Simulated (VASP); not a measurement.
Level of theory: PBEsol GGA, VASP's PBE PAW potentials (set 64) (plane waves; VASP).

VASP ran on this input.

### POSCAR
```
Cu
3.5631970
  0.0000000000   0.4999999502   0.4999999502
  0.4999999502   0.0000000000   0.4999999502
  0.4999999502   0.4999999502   0.0000000000
Cu
1
direct
  0.0000000000   0.0000000000   0.0000000000
```

### INCAR
```
SYSTEM = Cu
PREC = Accurate
ENCUT = 400
EDIFF = 1E-7
NELM = 100
ALGO = Normal
LREAL = .FALSE.
LASPH = .TRUE.
ISMEAR = 0
SIGMA = 0.05
GGA = PS
LMAXMIX = 4
LWAVE = .FALSE.
LCHARG = .FALSE.
LORBIT = 11
ICHARG = 11
```

**KPOINTS**
```
k-points along high-symmetry lines
15
Line-mode
Reciprocal
  0.000000   0.000000   0.000000 ! GAMMA
  0.500000   0.000000   0.500000 ! X

  0.500000   0.000000   0.500000 ! X
  0.625000   0.250000   0.625000 ! U

  0.375000   0.375000   0.750000 ! K
  0.000000   0.000000   0.000000 ! GAMMA

  0.000000   0.000000   0.000000 ! GAMMA
  0.500000   0.500000   0.500000 ! L

  0.500000   0.500000   0.500000 ! L
  0.500000   0.250000   0.750000 ! W

  0.500000   0.250000   0.750000 ! W
  0.500000   0.000000   0.500000 ! X
```

POTCAR, in this order: Cu (PBE.64 set). Program: vasp_std. Read from the step before: CHGCAR.

What VASP printed:

**OSZICAR**
```
       N       E                     dE             d eps       ncg     rms          rms(c)
DAV:   1     0.302309394624E+02    0.30231E+02   -0.49088E+03  1709   0.177E+03
DAV:   2    -0.445211858958E+01   -0.34683E+02   -0.32657E+02  1646   0.179E+02
DAV:   3    -0.479623650127E+01   -0.34412E+00   -0.34389E+00  1965   0.253E+01
DAV:   4    -0.479829671498E+01   -0.20602E-02   -0.20601E-02  2051   0.167E+00
DAV:   5    -0.479832151285E+01   -0.24798E-04   -0.24798E-04  1958   0.143E-01
DAV:   6    -0.479832205561E+01   -0.54276E-06   -0.54267E-06  1996   0.209E-02
DAV:   7    -0.479832206881E+01   -0.13200E-07   -0.13605E-07  1889   0.294E-03
   1 F= -.47983221E+01 E0= -.47981346E+01  d E =-.375020E-03
```

### OUTCAR
```
 val. band max:        8.9085265182   @ k =   0.5000   0.4107   0.5893

 cond. band min:       8.9802042990   @ k =   0.4643   0.0000   0.4643



 k-point     1 :       0.0000    0.0000    0.0000
  band No.  band energies     occupation
      1      -1.7802      2.00000
      2       4.7860      2.00000
      3       4.7860      2.00000
      4       4.7860      2.00000
      5       5.6754      2.00000
      6       5.6754      2.00000
      7      30.8762      0.00000
      8      33.8260      0.00000
      9      33.8260      0.00000

 k-point     2 :       0.0357    0.0000    0.0357
  band No.  band energies     occupation
      1      -1.7161      2.00000
      2       4.7660      2.00000
      3       4.8017      2.00000
      4       4.8017      2.00000
      5       5.6573      2.00000
      6       5.6826      2.00000
      7      30.6623      0.00000
      8      33.1074      0.00000
      9      33.1451      0.00000

 k-point     3 :       0.0714    0.0000    0.0714
  band No.  band energies     occupation
      1      -1.5250      2.00000
      2       4.7073      2.00000
      3       4.8481      2.00000
      4       4.8481      2.00000
      5       5.6040      2.00000
      6       5.7039      2.00000
      7      30.1431      0.00000
      8      31.8167      0.00000
      9      31.8177      0.00000

 k-point     4 :       0.1071    0.0000    0.1071
  band No.  band energies     occupation
      1      -1.2100      2.00000
      2       4.6132      2.00000
      3       4.9249      2.00000
      4       4.9249      2.00000
      5       5.5209      2.00000
      6       5.7377      2.00000
      7      29.5097      0.00000
      8      30.4524      0.00000
      9      30.4542      0.00000

 k-point     5 :       0.1429    0.0000    0.1429
  band No.  band energies     occupation
      1      -0.7777      2.00000
      2       4.4894      2.00000
      3       5.0311      2.00000
      4       5.0311      2.00000
...
```

The density is held fixed in this step, so its total energy and stress have no physical meaning. Cu is a metal: the "val. band max" and "cond. band min" are only the highest filled and lowest empty levels among the k-points sampled on the path, and the spacing between them is no band gap. The occupations come from filling these path points alone, which don't sample the zone evenly, so the two levels don't mark the Fermi level of Cu either. That has to come from the self-consistent run on a full k-mesh.

The compound is Cu in the fcc structure. It was relaxed first.
